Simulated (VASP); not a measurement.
Calculation: PBEsol GGA, VASP's PBE PAW potentials (set 64) (plane waves; VASP).

VASP ran on this input.

File POSCAR:
```
LiCl
2.5308880
  0.0000000000   0.9999999916   0.9999999916
  0.9999999916   0.0000000000   0.9999999916
  0.9999999916   0.9999999916   0.0000000000
Li Cl
1 1
Cart
  0.0000000000   0.0000000000   0.0000000000
  0.9999999916   0.9999999916   0.9999999916
```

INCAR:
```
ALGO = Normal
CSHIFT = 0.1
EDIFF = 1E-7
ENCUT = 520
GGA = PS
ISMEAR = 0
LASPH = .TRUE.
LCHARG = .FALSE.
LOPTICS = .TRUE.
LREAL = .FALSE.
LWAVE = .FALSE.
NBANDS = 27
NEDOS = 1001
NELM = 100
PREC = Accurate
SIGMA = 0.01
SYSTEM = LiCl
```

File KPOINTS:
```
Automatic mesh
0
Gamma
11 11 11
0 0 0
```

POTCAR, in this order: Li_sv Cl (PBE.64 set). Program: vasp_std.

Output of the run:

File OSZICAR:
```
       N       E                     dE             d eps       ncg     rms          rms(c)
DAV:   1     0.390864147271E+02    0.39086E+02   -0.36202E+03  3024   0.344E+02
DAV:   2    -0.585393358643E+01   -0.44940E+02   -0.42664E+02  3970   0.905E+01
DAV:   3    -0.767010177006E+01   -0.18162E+01   -0.18010E+01  3874   0.161E+01
DAV:   4    -0.769117500821E+01   -0.21073E-01   -0.21061E-01  3647   0.172E+00
DAV:   5    -0.769132649055E+01   -0.15148E-03   -0.15148E-03  3702   0.142E-01    0.234E+00
DAV:   6    -0.763859198291E+01    0.52735E-01   -0.57959E-02  3835   0.658E-01    0.156E+00
DAV:   7    -0.763746918618E+01    0.11228E-02   -0.21392E-02  4337   0.454E-01    0.777E-01
DAV:   8    -0.763918317021E+01   -0.17140E-02   -0.29006E-03  3819   0.194E-01    0.171E-01
DAV:   9    -0.763912850996E+01    0.54660E-04   -0.13702E-04  3650   0.441E-02    0.338E-02
DAV:  10    -0.763915067160E+01   -0.22162E-04   -0.27029E-05  3511   0.189E-02    0.107E-02
DAV:  11    -0.763915149285E+01   -0.82125E-06   -0.21693E-06  3999   0.483E-03    0.185E-03
DAV:  12    -0.763915179965E+01   -0.30680E-06   -0.14694E-07  3859   0.136E-03    0.545E-04
DAV:  13    -0.763915174013E+01    0.59519E-07   -0.26091E-08  3008   0.502E-04
   1 F= -.76391517E+01 E0= -.76391517E+01  d E =-.282590E-50
 imaginary and real dielectric function
```

### OUTCAR
```
------------------------ aborting loop because EDIFF is reached ----------------------------------------
  FORCE on cell =-STRESS in cart. coord.  units (eV):
  Direction    XX          YY          ZZ          XY          YZ          ZX
  --------------------------------------------------------------------------------------
  Total       -0.0036811     -0.0036811     -0.0036811     -0.0000000     -0.0000000      0.0000000
  in kB       -0.1819036     -0.1819036     -0.1819036     -0.0000000     -0.0000000      0.0000000
  external PRESSURE =      -0.1819036 kB  Pullay stress =       0.0000000 kB
  volume of cell :       32.42
      direct lattice vectors                 reciprocal lattice vectors
     0.000000000  2.530887979  2.530887979    -0.197559119  0.197559119  0.197559119
     2.530887979  0.000000000  2.530887979     0.197559119 -0.197559119  0.197559119
     2.530887979  2.530887979  0.000000000     0.197559119  0.197559119 -0.197559119
  FREE ENERGIE OF THE ION-ELECTRON SYSTEM (eV)
  ---------------------------------------------------
  free  energy   TOTEN  =        -7.6391517401 eV

  energy  without entropy=       -7.6391517401  energy(sigma->0) =       -7.63915174

 plasma frequency squared (from intraband transitions) (eV^2)
  --------------------------------------------------------------------------------------
       0.000      -0.000       0.000
      -0.000       0.000      -0.000
       0.000      -0.000       0.000

 plasma frequency squared (from interband transitions, int dw w eps(2)(w)) (eV^2)
  --------------------------------------------------------------------------------------
     336.529       0.000       0.000       0.000      -0.000       0.000
       0.000      -0.000     336.529       0.000       0.000       0.000
      -0.000      -0.000       0.000      -0.000     336.529       0.000
```
(Selected blocks of OUTCAR.)

The compound is LiCl in the rock salt structure. It was relaxed first.
